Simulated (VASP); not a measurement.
Given:

```xyz
2
Lattice="0.0000 2.9753 2.9753 2.9753 0.0000 2.9753 2.9753 2.9753 0.0000" Properties=species:S:1:pos:R:3 pbc="T T T"
Sr     0.0000     0.0000     0.0000
Te     2.9753     2.9753     2.9753
```

Method: LDA (Ceperley-Alder, Perdew-Zunger), VASP's LDA PAW potentials (set 64) (plane waves; VASP). Settings: 500 eV cut-off, 8×8×8 Γ-centred mesh, Gaussian smearing of 0.050 eV, potentials Sr_sv Te.

Energy and stress use the plane-wave basis of the starting cell.

**Question.** The ions, cell shape and volume at an external pressure of 30.0 GPa are relaxed. Predict the relaxed structure.

**Answer.** 
```xyz
2
Lattice="0.0000 2.8974 2.8974 2.8974 0.0000 2.8974 2.8974 2.8974 0.0000" Properties=species:S:1:pos:R:3 pbc="T T T"
Sr     2.8974     2.8974     5.7949
Te     2.8974     2.8974     2.8974
```
Space group Fm-3m (225), at a tolerance of 0.03 Å.

**Question.** How do energy and volume change from the first to the last step?

**Answer.** The energy (σ→0) changes by +310.3 meV/atom and the volume by -7.6 %, in 4 ionic steps.

```json
[
 {"step": "1", "E(σ→0) (eV)": "-8.4238", "max force (eV/Å)": "0.000", "pressure (GPa)": "19.92", "volume (Å³)": "52.68"},
 {"step": "2", "E(σ→0) (eV)": "-5.7127", "max force (eV/Å)": "0.000", "pressure (GPa)": "61.35", "volume (Å³)": "41.03"},
 {"step": "3", "E(σ→0) (eV)": "-7.8445", "max force (eV/Å)": "0.000", "pressure (GPa)": "29.27", "volume (Å³)": "48.87"},
 {"step": "4", "E(σ→0) (eV)": "-7.8032", "max force (eV/Å)": "0.000", "pressure (GPa)": "29.91", "volume (Å³)": "48.65"}
]
```

The compound is SrTe in the rock salt structure. This run relaxes it under an external pressure of 30 GPa, where real SrTe has the CsCl structure, so the compressed rock salt cell is hypothetical. Symmetry was kept, so distortions that lower it aren't found.
